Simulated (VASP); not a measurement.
Output of a VASP run:

File OSZICAR:
```
       N       E                     dE             d eps       ncg     rms          rms(c)
DAV:   1    -0.449806109701E+02   -0.44981E+02   -0.55591E-05  1902   0.443E-02    0.814E-03
DAV:   2    -0.449806111437E+02   -0.17366E-06   -0.97078E-05  2118   0.718E-02    0.101E-02
DAV:   3    -0.449806053022E+02    0.58415E-05   -0.54399E-05  1848   0.478E-02    0.197E-03
DAV:   4    -0.449806052106E+02    0.91610E-07   -0.20651E-06  1106   0.100E-02
   1 F= -.44980605E+02 E0= -.44980721E+02  d E =0.347680E-03
```

OUTCAR:
```
------------------------ aborting loop because EDIFF is reached ----------------------------------------
  FORCE on cell =-STRESS in cart. coord.  units (eV):
  Direction    XX          YY          ZZ          XY          YZ          ZX
  --------------------------------------------------------------------------------------
  Total       -2.2642850     -1.9971572     -0.0305953      0.3777759      0.0000000      0.0000000
  in kB      -19.0191717    -16.7753960     -0.2569895      3.1731804      0.0000000      0.0000000
  external PRESSURE =     -12.0171857 kB  Pullay stress =       0.0000000 kB
  volume of cell :      190.74
      direct lattice vectors                 reciprocal lattice vectors
     2.874883583  0.000000000  0.000000000     0.347840172  0.122980066  0.000000000
    -0.958294528  2.710466361  0.000000000     0.000000000  0.368940199  0.000000000
     0.000000000  0.000000000 24.478555072     0.000000000  0.000000000  0.040852084
 POSITION                                       TOTAL-FORCE (eV/Angst)
 -----------------------------------------------------------------------------------
      1.91659      0.67762      8.82597         0.000000      0.000000     -0.003541
      0.00000      2.03285     11.05951        -0.000000      0.000000     -0.000132
      1.91659      0.67762     13.41905         0.000000     -0.000000      0.000132
      0.00000      2.03285     15.65259        -0.000000     -0.000000      0.003541
 -----------------------------------------------------------------------------------
    total drift:                                0.000000      0.000000      0.000000
  FREE ENERGIE OF THE ION-ELECTRON SYSTEM (eV)
  ---------------------------------------------------
  free  energy   TOTEN  =       -44.9806052106 eV

  energy  without entropy=      -44.9809528904  energy(sigma->0) =      -44.98072110

 total charge

# of ion       s       p       d       tot
------------------------------------------
    1        0.382   6.093   2.387   8.862
    2        0.373   6.185   2.371   8.928
    3        0.373   6.185   2.371   8.928
    4        0.382   6.093   2.387   8.862
--------------------------------------------------
tot          1.509  24.556   9.515  35.580
```
(Selected blocks of OUTCAR.)

**POSCAR**
```
Ta(110) slab
1
    2.8748835831     0.0000000000     0.0000000000
   -0.9582945277     2.7104663614     0.0000000000
    0.0000000000     0.0000000000    24.4785550719
Ta
4
Direct
  0.7500000000   0.2500000000   0.3605592104
  0.2500000000   0.7500000000   0.4518038360
  0.7500000000   0.2500000000   0.5481961640
  0.2500000000   0.7500000000   0.6394407896
```

Write an INCAR and KPOINTS that could have produced this output.

One answer among several that fit: the input of the run itself, PBE GGA, plane waves, VASP's PBE PAW potentials (set 64).

KPOINTS:
```
Automatic mesh
0
Gamma
10 10 1
0 0 0
```

**INCAR**
```
NELM  =  100   ! most electronic steps
LWAVE  =  F
LDIPOL  =  T
LORBIT  =  11
PREC  =  Normal
GGA  =  PE   ! PBE
LCHARG  =  F
ENCUT  =  400   ! plane-wave cut-off (eV)
LASPH  =  T
NELMIN  =  4
SYSTEM  =  Ta(110) slab
EDIFF  =  1E-6
IDIPOL  =  3
LREAL  =  F   ! projection in real space or not
SIGMA  =  0.1   ! width (eV)
ALGO  =  Normal   ! blocked Davidson
ISMEAR  =  1   ! Methfessel-Paxton
LVHAR  =  T
LMAXMIX  =  6
DIPOL  =  0.5 0.5 0.5
```

POTCAR, in this order: Ta_pv (PBE.64 set). Program: vasp_std. Read from the step before: WAVECAR.

The cell is a thin slab with vacuum, built from Ta (bcc): (110) face.
